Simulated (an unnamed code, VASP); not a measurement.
# Cross-check of Si33O64 (start site: Si_i (4-fold void)) between VASP and the unnamed code

Aim: how closely do two programs agree when they are given the same cell, functional and k mesh? Of the first pair: The structure shown is the start of the unnamed-code relaxation below; VASP solves that cell, so the two are compared at the walk's first step.

Method: plane waves, with VASP 6.6.1 beside it; r2SCAN, in the unnamed code.

**1. Starting point**

The cell holds 97 atoms: 33 Si and 64 O. Cell: a = 9.926 Å, b = 9.926 Å, c = 11.836 Å, α = 53.4°, β = 53.4°, γ = 73.2°. It derives from SiO2 (SiO2 (P4_2/mnm)). Nearest the centre at fractional (0.688, 0.438, 0.562): Si33 at 0.05 Å, O77 at 1.63 Å, O88 at 1.68 Å, O90 at 1.68 Å, O79 at 1.69 Å, Si29 at 2.16 Å, Si31 at 2.18 Å, Si20 at 2.19 Å. The cell carries charge +2.

**2. The unnamed code: relaxation, r2SCAN**

The unnamed code runs on its PAW soft_1 files.

The two programs are compared at the cell with which this relaxation starts, whose forces are those of its first step.

Contents of input.yaml:

```yaml
crystal:
  lattice:
    - [0.0, 4.18479536, 2.66840475]
    - [4.18479536, 0.0, 2.66840475]
    - [4.18479536, 4.18479536, 0.0]
  atoms:
    - { symbol: Si, position: [0.0, 0.0, 0.0] }
    - { symbol: Si, position: [0.5, 0.5, 0.5] }
    - { symbol: Si, position: [0.25, 0.25, 0.25] }
    - { symbol: Si, position: [0.75, 0.75, 0.75] }
    - { symbol: O, position: [0.0, 0.0, 0.30610335] }
    - { symbol: O, position: [0.5, 0.5, 0.80610335] }
    - { symbol: O, position: [0.0, 0.0, 0.69389665] }
    - { symbol: O, position: [0.5, 0.5, 0.19389665] }
    - { symbol: O, position: [0.05610335, 0.44389665, 0.75] }
    - { symbol: O, position: [0.55610335, 0.94389665, 0.25] }
    - { symbol: O, position: [0.44389665, 0.05610335, 0.75] }
    - { symbol: O, position: [0.94389665, 0.55610335, 0.25] }
  supercell: [2, 2, 2]
  defects:
    - { interstitial: { symbol: Si, position: [0.6875, 0.4375, 0.5625] } }
total_charge: 2
basis:
  ecutwfc: 500
  xc_grid: 2
hamiltonian:
  xc: r2scan
  pseudopotentials: { kind: paw, paw: { folder: soft_1 } }
kpoints:
  mp_grid: { grid: [1, 1, 1], shift: [0.25, 0.25, 0.25] }
scf:
  occupations: { method: fixed }
  max_iter: 80
output:
  forces: true
  charged_corrections: { epsilon: [3.41, 3.41, 3.58], static_epsilon: [11.6, 11.6, 9.01] }
relax:
  f_tol: 0.02
  max_steps: 80
  random_displacement: { amplitude: 0.05, seed: 4222 }
checkpoint:
  write: "../qp2.relax.run"
  compress: false
  write_wavefunctions: true
  write_every: 100000
```

Command:

```console
$ dft run input.yaml --threads 8 --pin off --max-ram 22609MiB --backend cpu --events-out ev --progress --plain --runs-dir out
```

Numbers of over 12 decimals in the logs are rounded to 6 here.

The program printed:

```text
Engine: dft, aarch64-unknown-linux-gnu
Pseudopotentials: kind: paw
Pseudopotential: Si, paw, valence charge 4, recommended cutoff 500 eV (meta_gga), soft_1/Si.paw
Pseudopotential: O, paw, valence charge 6, recommended cutoff 500 eV (meta_gga), soft_1/O.paw
Functional definition: r2SCAN
  parameter k0 = 0.174
  parameter k1 = 0.065
  parameter a1 = 4.9479
  exchange = r2scan_x(k0 = k0, k1 = k1, a1 = a1)
  correlation = r2scan_c
Crystal: 97 atoms, lattice volume = 747.688 Å³
Basis set: ecut = 500 eV, 18959 PW (Γ), exchange–correlation on 150×150×180 points (8 copies of the dense FFT grid, shifted against one another)
Bands: 354, of which v1, the nominal top of the filled ones, is band 257 counted from 1 (256 counted from 0)
Symmetry: 1 space group operations
k-points: 1
Non-local potential: Si, projectors of the file, l = 0: 2, l = 1: 2, l = 2: 1
Non-local potential: O, projectors of the file, l = 0: 2, l = 1: 2, l = 2: 1
PAW form: soft (Blöchl's): semilocal exchange-correlation on the pseudo side does not see the compensation charge
PAW frozen core: Si, regenerated for the run's functional (the file was generated under x = pbe(κ = 0.804, μ = 0.219515), c = pbe(β = 0.066725))
PAW frozen core: O, regenerated for the run's functional (the file was generated under x = pbe(κ = 0.804, μ = 0.219515), c = pbe(β = 0.066725))
PAW one-centre angular grid: Si, 302 points (default); XC on 160 Gauss nodes
PAW one-centre angular grid: O, 302 points (default); XC on 160 Gauss nodes
Initial density: superposition of atomic densities (chi_scale 0.1, normalization cell, long waves kept (reshape's long-wave potential 0.30 eV rms))
Initial wavefunctions: pseudopotential atomic-orbital guess
Functional: x = r2scan, c = r2scan; τ floored in thin density (d = 2e-4 eV/Å³)
SCF iter   1: F=—  HF=-57613.077703 eV  |F-HF|=—  |Δ(HF+E_count)|=         —  Δρ=1.55e-1  dr2=1.49e2  dr2_τ=1.89e1  ethr=3.10e-3  ⟨swp⟩=6.0  Hψ=1342  notcnv=0  defer=94
preconditioner: auto → Resta (q_TF=auto, 2.563 Å⁻¹)  ε∞=3.2  [insulator: Δε(μ)=0.473 eV  Ē_g=20.840 eV  n_scr=200 (ndim 8)  ℏωp=30.7 eV  f_vac=0.000  ε∞_Penn≈3.2]
SCF iter   2: F=—  HF=-57585.756507 eV  |F-HF|=—  |Δ(HF+E_count)|=    2.73e1  Δρ=5.52e-2  dr2=1.44e1  dr2_τ=2.77e0  ethr=3.10e-3  ⟨swp⟩=4.0  Hψ=815  notcnv=0  defer=95
SCF iter   3: F=—  HF=-57590.468412 eV  |F-HF|=—  |Δ(HF+E_count)|=    4.71e0  Δρ=3.38e-2  dr2=7.91e0  dr2_τ=4.80e-1  ethr=2.81e-3  ⟨swp⟩=4.0  Hψ=623  notcnv=0  defer=95
SCF iter   4: F=—  HF=-57589.833840 eV  |F-HF|=—  |Δ(HF+E_count)|=   6.35e-1  Δρ=1.78e-2  dr2=1.70e0  dr2_τ=1.51e-1  ethr=1.54e-3  ⟨swp⟩=3.0  Hψ=522  notcnv=0  defer=95
SCF iter   5: F=—  HF=-57589.958230 eV  |F-HF|=—  |Δ(HF+E_count)|=   1.24e-1  Δρ=6.98e-3  dr2=4.09e-1  dr2_τ=2.04e-2  ethr=3.31e-4  ⟨swp⟩=3.0  Hψ=366  notcnv=0  defer=95
SCF iter   6: F=—  HF=-57590.015543 eV  |F-HF|=—  |Δ(HF+E_count)|=   5.73e-2  Δρ=1.21e-2  dr2=1.80e0  dr2_τ=4.56e-2  ethr=7.97e-5  ⟨swp⟩=3.0  Hψ=521  notcnv=0  defer=95  recentre
SCF iter   7: F=—  HF=-57589.960441 eV  |F-HF|=—  |Δ(HF+E_count)|=   5.51e-2  Δρ=1.84e-3  dr2=1.44e-2  dr2_τ=1.13e-3  ethr=7.97e-5  ⟨swp⟩=3.0  Hψ=457  notcnv=0  defer=95
SCF iter   8: F=—  HF=-57589.964817 eV  |F-HF|=—  |Δ(HF+E_count)|=   4.38e-3  Δρ=3.11e-3  dr2=1.23e-1  dr2_τ=2.15e-3  ethr=2.79e-6  ⟨swp⟩=3.0  Hψ=521  notcnv=0  defer=95
SCF iter   9: F=—  HF=-57589.962114 eV  |F-HF|=—  |Δ(HF+E_count)|=   2.70e-3  Δρ=1.78e-3  dr2=3.84e-2  dr2_τ=1.08e-3  ethr=2.79e-6  ⟨swp⟩=3.0  Hψ=458  notcnv=0  defer=95
SCF iter  10: F=—  HF=-57589.961066 eV  |F-HF|=—  |Δ(HF+E_count)|=   1.05e-3  Δρ=3.92e-4  dr2=1.48e-3  dr2_τ=5.85e-5  ethr=2.79e-6  ⟨swp⟩=2.0  Hψ=264  notcnv=0  defer=95
SCF iter  11: F=—  HF=-57589.961856 eV  |F-HF|=—  |Δ(HF+E_count)|=   7.90e-4  Δρ=9.52e-5  dr2=3.54e-5  dr2_τ=4.61e-6  ethr=2.87e-7  ⟨swp⟩=2.0  Hψ=355  notcnv=0  defer=93
SCF iter  12: F=—  HF=-57589.961857 eV  |F-HF|=—  |Δ(HF+E_count)|=   4.44e-7  Δρ=4.96e-5  dr2=1.74e-5  dr2_τ=6.59e-7  ethr=1.95e-9  ⟨swp⟩=5.0  Hψ=1130  notcnv=0
SCF iter  13: F=—  HF=-57589.961857 eV  |F-HF|=—  |Δ(HF+E_count)|=   2.21e-7  Δρ=4.08e-5  dr2=1.93e-5  dr2_τ=3.51e-7  ethr=1.95e-9  ⟨swp⟩=4.0  Hψ=873  notcnv=0
SCF iter  14: F=-57589.961856 eV  HF=-57589.961856 eV  |F-HF|=9.39e-10  |Δ(HF+E_count)|=   4.88e-7  Δρ=2.43e-6  dr2=3.39e-8  dr2_τ=6.58e-9  ethr=1.95e-9  ⟨swp⟩=3.0  Hψ=877  notcnv=0
SCF 1 converged in 14 iterations: F = -57589.961856 eV  dr2 = 3.39e-8
  greatest PAW one-centre occupation: 0.881 electrons in one spin orbital (limit 2), on the O atom at site 69 (counted from 0), in its partial waves of l = 0
relax step   1: F+E_penalty+E_count = -57589.96185613 eV  Δ(F+E_penalty+E_count) = +0.000e0 eV  max|allowed force component| = 9.667e0 eV/Å  Δτ_max = 0.0000 Å  (14 SCF iters, dr2 threshold 1.00e-5 eV, accepted)
Initial density: handed on by an earlier stage of this run
Initial wavefunctions: those handed on with the density
[...]
--- Relaxed structure (17 steps of the walk, 16 accepted, 0 SCFs on fresh bases) ---
  F+E_penalty+E_count = -57606.84380908 eV   max|allowed force component| = 9.039e-3 eV/Å
  atoms:
    - { symbol: Si, position: [0.000654025, 0.000243874, -0.0027042] }
    - { symbol: Si, position: [0.250141, 0.246312, 0.252105] }
    - { symbol: Si, position: [0.125395, 0.123289, 0.124716] }
    - { symbol: Si, position: [0.373780, 0.371713, 0.376271] }
    - { symbol: O, position: [0.00203355, 0.000650604, 0.150275] }
    - { symbol: O, position: [0.250595, 0.248911, 0.402573] }
    - { symbol: O, position: [0.00270578, -0.00011178, 0.345211] }
    - { symbol: O, position: [0.248770, 0.245946, 0.099126] }
    - { symbol: O, position: [0.030064, 0.218620, 0.375310] }
    - { symbol: O, position: [0.275637, 0.467714, 0.132603] }
    - { symbol: O, position: [0.222844, 0.025828, 0.376117] }
    - { symbol: O, position: [0.471399, 0.271120, 0.132533] }
    - { symbol: Si, position: [0.0023839, -0.00145558, 0.499892] }
    - { symbol: Si, position: [0.248419, 0.248021, 0.749494] }
    - { symbol: Si, position: [0.125376, 0.123292, 0.624705] }
    - { symbol: Si, position: [0.369834, 0.367689, 0.880271] }
    - { symbol: O, position: [-0.00018934, -0.00196866, 0.653412] }
    - { symbol: O, position: [0.248057, 0.246668, 0.904226] }
    - { symbol: O, position: [0.000152101, -0.00232954, 0.846836] }
    - { symbol: O, position: [0.250952, 0.248565, 0.595977] }
    - { symbol: O, position: [0.027956, 0.220728, 0.873269] }
    - { symbol: O, position: [0.273195, 0.469263, 0.623060] }
    - { symbol: O, position: [0.220758, 0.027930, 0.874051] }
    - { symbol: O, position: [0.469766, 0.273472, 0.622073] }
    - { symbol: Si, position: [-0.000328522, 0.496714, 0.000140792] }
    - { symbol: Si, position: [0.251116, 0.749854, 0.249280] }
    - { symbol: Si, position: [0.125390, 0.623280, 0.124723] }
    - { symbol: Si, position: [0.374677, 0.873999, 0.375414] }
    - { symbol: O, position: [-0.00337838, 0.498182, 0.155731] }
    - { symbol: O, position: [0.250786, 0.748596, 0.403245] }
    - { symbol: O, position: [0.00332868, 0.497261, 0.345981] }
    - { symbol: O, position: [0.254169, 0.748406, 0.093676] }
    - { symbol: O, position: [0.030261, 0.718396, 0.374782] }
    - { symbol: O, position: [0.278792, 0.969879, 0.124490] }
    - { symbol: O, position: [0.227388, 0.526683, 0.372875] }
    - { symbol: O, position: [0.472992, 0.775690, 0.125838] }
    - { symbol: Si, position: [0.011428, 0.493134, 0.497630] }
    - { symbol: Si, position: [0.239346, 0.753412, 0.751807] }
    - { symbol: Si, position: [0.125402, 0.623274, 0.624713] }
    - { symbol: Si, position: [0.367463, 0.881214, 0.874079] }
[...]
- { symbol: Si, position: [0.498827, -0.00246267, 0.00158525] }
    - { symbol: Si, position: [0.751957, 0.249012, 0.247846] }
    - { symbol: Si, position: [0.625396, 0.123274, 0.124725] }
    - { symbol: Si, position: [0.883364, 0.365313, 0.375324] }
[...]
- { symbol: Si, position: [0.495258, 0.00934363, 0.495890] }
    - { symbol: Si, position: [0.755507, 0.237223, 0.753540] }
    - { symbol: Si, position: [0.625393, 0.123292, 0.624709] }
    - { symbol: Si, position: [0.876121, 0.372548, 0.874010] }
[...]
- { symbol: Si, position: [0.496821, 0.487032, 0.015500] }
    - { symbol: Si, position: [0.753994, 0.759529, 0.233919] }
    - { symbol: Si, position: [0.625393, 0.623283, 0.124713] }
    - { symbol: Si, position: [0.881005, 0.878838, 0.369144] }
[...]
- { symbol: Si, position: [0.489122, 0.494657, 0.498739] }
    - { symbol: Si, position: [0.761685, 0.751902, 0.750669] }
    - { symbol: Si, position: [0.579086, 0.669625, 0.699878] }
    - { symbol: Si, position: [0.876989, 0.874871, 0.873124] }
    - { symbol: O, position: [0.485433, 0.475819, 0.660084] }
    - { symbol: O, position: [0.747188, 0.748477, 0.904759] }
    - { symbol: O, position: [0.478135, 0.483312, 0.876586] }
    - { symbol: O, position: [0.765376, 0.770691, 0.589350] }
    - { symbol: O, position: [0.532147, 0.716448, 0.855643] }
    - { symbol: O, position: [0.781019, 0.973099, 0.627321] }
    - { symbol: O, position: [0.721269, 0.527408, 0.874110] }
    - { symbol: O, position: [0.977579, 0.777282, 0.626377] }
    - { symbol: Si, position: [0.671729, 0.576930, 0.549497] }
```

Elapsed: 3.5 min, on 8 threads of Arm Neoverse V2, shared host; peak memory 2.5 GiB.

Reading the cycles: dr2 is the Hartree energy of the density residual (eV), the measure of convergence; HF is the Harris–Foulkes estimate of the energy, which meets the free energy F at convergence.

**3. VASP: single point, r2SCAN, start cell, pair 1**

The same cell, functional and mesh now go to VASP, with its own data sets.

Lines of VASP's logs that name or quote its potential files are left out.

Contents of INCAR:

```
SYSTEM = Si33O64
PREC = Accurate
ENCUT = 580
EDIFF = 1E-06
NELM = 120
ISMEAR = 0
SIGMA = 0.01
LREAL = Auto
ALGO = Normal
METAGGA = R2SCAN
LASPH = .TRUE.
NELECT = 514
NBANDS = 328
LORBIT = 11
LWAVE = .FALSE.
LCHARG = .FALSE.
ISIF = 2
ISYM = 0
GGA_COMPAT = .FALSE.
EFERMI = MIDGAP
LMIXTAU = .TRUE.
NCORE = 2
```

Contents of POSCAR:

```
Si33O64
1.0
    0.0000000000      8.3695907132      5.3368094992
    8.3695907132      0.0000000000      5.3368094992
    8.3695907132      8.3695907132      0.0000000000
Si O
33 64
Direct
    0.0010178488      0.0044955577      0.9943037862
    0.2462666688      0.2546258589      0.2500157830
[... 3 atom lines left out ...]
    0.2476397439      0.2555447899      0.7480070309
[... 1 atom line left out ...]
    0.3734700283      0.3792722236      0.8708182956
[... 2 atom lines left out ...]
    0.1264666904      0.6232424758      0.1212430329
[... 1 atom line left out ...]
    0.9950532263      0.5032557353      0.5001803092
[... 3 atom lines left out ...]
    0.5014834631      0.9991750296      0.0037234395
[... 2 atom lines left out ...]
    0.8738881082      0.3690217241      0.3798506180
[... 1 atom line left out ...]
    0.7507556349      0.2532356076      0.7516193833
    0.6245054386      0.1214698489      0.6235126973
[... 2 atom lines left out ...]
    0.7523859860      0.7463071941      0.2535273601
[... 1 atom line left out ...]
    0.8749215378      0.8804439106      0.3744071759
    0.5002237777      0.4947199243      0.5047805634
[... 1 atom line left out ...]
    0.6247268156      0.6274177477      0.6200419379
[... 1 atom line left out ...]
    0.6884797098      0.4337175508      0.5671537328
[... 4 atom lines left out ...]
    0.0302582817      0.2179887280      0.3786539479
[... 4 atom lines left out ...]
    0.2451772067      0.2508832205      0.9075805960
[... 3 atom lines left out ...]
    0.2804286091      0.4691240966      0.6219009383
[... 1 atom line left out ...]
    0.4721681255      0.2744138915      0.6232812596
    0.9995944959      0.5000225507      0.1574584647
[... 1 atom line left out ...]
    0.9977971595      0.5042447440      0.3484971934
[... 1 atom line left out ...]
    0.0228527799      0.7249571242      0.3762624355
[... 1 atom line left out ...]
    0.2167401332      0.5304662268      0.3777127105
[... 1 atom line left out ...]
    0.9991017771      0.5031726624      0.6554710912
[... 2 atom lines left out ...]
    0.2525582773      0.7447902323      0.5971209058
[... 2 atom lines left out ...]
    0.2268827044      0.5304844081      0.8690259624
    0.4724234828      0.7777667293      0.6291111460
[... 1 atom line left out ...]
    0.7475023306      0.2554662035      0.4020114664
[... 3 atom lines left out ...]
    0.7754021623      0.4682702979      0.1312363174
[... 2 atom lines left out ...]
    0.5007976137      0.9989770177      0.6572881676
    0.7534140237      0.2526595491      0.8968206740
    0.5058833850      0.0020041460      0.8418066498
    0.7480974743      0.2515550336      0.6009731538
    0.5311226101      0.2264749771      0.8735632823
    0.7810181955      0.4685761550      0.6279896526
    0.7280104289      0.0269426944      0.8725531421
    0.9669919213      0.2813919682      0.6254840380
[... 1 atom line left out ...]
    0.7459387525      0.7498154057      0.4019461715
    0.4995966988      0.4959966423      0.3458871776
    0.7444561301      0.7498986902      0.0977808730
    0.5252539044      0.7268121476      0.3724499687
[... 1 atom line left out ...]
    0.7194903909      0.5334628953      0.3727547753
    0.9670845011      0.7815394663      0.1258356085
    0.4979981378      0.5050267970      0.6496330103
[... 1 atom line left out ...]
    0.4949099729      0.5008165939      0.8467590985
    0.7437594748      0.7501714968      0.5997035912
[... 1 atom line left out ...]
    0.7738388391      0.9695153131      0.6254815580
[... 1 atom line left out ...]
    0.9714151216      0.7824878426      0.6259766097
```

Contents of KPOINTS:

```
Points of the shifted mesh
1
Reciprocal
 0.2500000000  0.2500000000  0.2500000000 1
```

The projector-augmented-wave data sets are Si and O (PBE family, release 64).

Command:

```console
$ mpirun -np 8 vasp_std
```

The program printed:

```text
[banner, memory and clock lines left out]
running    8 mpi-ranks, on    1 nodes
[...]
|                                                                             |
|               ----> ADVICE to this user running VASP <----                  |
|                                                                             |
|     You enforced a specific xc type in the INCAR file but a different       |
|     [... a line on the potential file left out ...]
|     I HOPE YOU KNOW WHAT YOU ARE DOING!                                     |
|                                                                             |

 LDA part: xc-table for (None), standard interpolation
 POSCAR, INCAR and KPOINTS ok, starting setup
[...]
entering main loop
       N       E                     dE             d eps       ncg     rms          rms(c)
DAV:   1     0.282455084116E+04    0.28246E+04   -0.31582E+05   656   0.173E+03
DAV:   2    -0.965527370344E+03   -0.37901E+04   -0.36947E+04   768   0.372E+02
DAV:   3    -0.116944565273E+04   -0.20392E+03   -0.20233E+03   792   0.862E+01
DAV:   4    -0.117217863191E+04   -0.27330E+01   -0.27183E+01   784   0.107E+01
DAV:   5    -0.117222175877E+04   -0.43127E-01   -0.43034E-01   768   0.120E+00BRMIX: very serious problems
 the old and the new charge density differ
 old charge density:   516.00000 new  514.00000
    0.735E+01
DAV:   6    -0.101698100532E+04    0.15524E+03   -0.18594E+02   744   0.231E+01    0.394E+01
DAV:   7    -0.942423578584E+03    0.74557E+02   -0.34127E+01   760   0.135E+01    0.148E+01
DAV:   8    -0.972856520595E+03   -0.30433E+02   -0.37314E+01   736   0.101E+01    0.103E+01
DAV:   9    -0.938244689261E+03    0.34612E+02   -0.69393E+00   696   0.579E+00    0.427E+00
[...]
DAV:  20    -0.946180366576E+03   -0.44257E-03   -0.29615E-04   688   0.454E-02    0.204E-02
DAV:  21    -0.946180379341E+03   -0.12766E-04   -0.32049E-05   776   0.117E-02    0.237E-02
DAV:  22    -0.946180380176E+03   -0.83414E-06   -0.70900E-06   680   0.676E-03
   1 F= -.94618038E+03 E0= -.94618038E+03  d E =-.183996E-27
```

Parts of OUTCAR (step 3):

```text
  Total       14.5826585     17.6313426     17.0754782     -2.6466100      1.6095065      3.4735466
  in kB       31.2483542     37.7812070     36.5900766     -5.6712708      3.4489205      7.4432666
  external PRESSURE =      35.2065459 kB  Pullay stress =       0.0000000 kB

 POSITION                                       TOTAL-FORCE (eV/Angst)
 -----------------------------------------------------------------------------------
      8.35954      8.33043      0.02942         0.300716      0.529395      0.008789
      4.22364      4.15368      2.67317        -2.302304      2.062769      0.127267
      2.05766      2.11946      1.31052         0.850112     -0.626006      0.512847
      6.24258      6.26997      3.96725         0.863551      0.524022      1.345640
      4.21131     12.51594      5.31894        -2.144128      2.533944      0.125556
      8.39932      8.33316      2.68540        -1.100386      0.217463     -2.108194
      6.24946      6.24135      1.31308         0.643962      2.117152      0.436163
     10.46275     10.41418      4.01724         2.818231      1.655354     -4.659226
      4.21564      0.03259      2.69046        -1.533068     -1.294989     -1.082072
      8.33040      4.21525      5.34283         0.953611     -0.480537      0.176564
      6.23104      2.07323      4.00105         2.126945      0.424666      1.668343
     10.49067      6.28853      6.71036         0.207818     -0.227866     -1.766828
      8.39835     12.51449      7.99619        -1.025063      3.374201      4.630327
     12.54882      8.41287      5.36122         0.539801     -2.347083     -0.532538
[...]
-----------------------------------------------------------------------------------
    total drift:                               -0.006102      0.019355     -0.004405

  FREE ENERGIE OF THE ION-ELECTRON SYSTEM (eV)
  ---------------------------------------------------
  free  energy   TOTEN  =      -946.1803801755 eV

  energy  without entropy=     -946.1803801755  energy(sigma->0) =     -946.18038018

[... 3 further parts left out ...]
[key lines of the parts left out:]
E-fermi :  12.4802
```

The run ends at a pressure of 3.52 GPa, with forces up to 11 eV/Å.

**4. Comparison**

Known differences besides the potentials themselves: VASP keeps PBE cores, the unnamed code makes them for the functional; fixed occupations in the unnamed code, narrow Gaussian smearing in VASP; the cutoff is 500 eV in the unnamed code and 580 eV in VASP (PREC = Accurate, projectors in real space). Total energies have different zeros and are not compared.

Forces on 10 of the 97 atoms, those with the largest forces and the largest differences (eV/Å; atoms numbered as in POSCAR):

```csv
atom,"unnamed code x, y, z","VASP x, y, z"
Si8,"2.821, 1.665, -4.675","2.818, 1.655, -4.659"
Si13,"-1.056, 3.349, 4.640","-1.025, 3.374, 4.630"
Si20,"-5.927, 0.981, 4.917","-5.956, 0.986, 4.921"
Si22,"0.714, 9.667, -4.484","0.695, 9.648, -4.519"
Si23,"-0.365, -0.417, -3.211","-0.366, -0.391, -3.149"
Si26,"1.529, -4.711, 4.015","1.515, -4.744, 3.995"
Si29,"-1.560, -9.220, -2.648","-1.549, -9.251, -2.627"
Si31,"7.770, -0.935, 3.590","7.816, -0.914, 3.573"
O77,"-4.072, 0.500, -0.839","-4.170, 0.521, -0.894"
O79,"1.958, 1.142, -1.144","1.984, 1.156, -1.065"
```

The forces differ by 20 meV/Å r.m.s., which is 1.2 % of the r.m.s. force of 1.666 eV/Å (both taken over all components). VASP's last cycles still show a density residual of 2e-03, so its state may not be settled. The cell carries a charge of +2 e against a uniform background, so its pressure also hangs on how the neutralising background is counted, and in a defect's cell a gap may be the spacing between its levels.

[end of part 1 of 2]

[Lines on the potential files, build, host, timing and source positions are cut from VASP's logs without a mark.]

[Logs are printed without paths, hosts, clocks, repeated set-up lines and the standing remarks that a program may print on its own settings, such as how far it seeks lower states.]

[Hosts, paths, dates, database ids (printed as entryN), source tags and the programs' standing remarks are cut or masked in the printed files.]

[VASP runs that did not converge can be left out without a line of their own.]
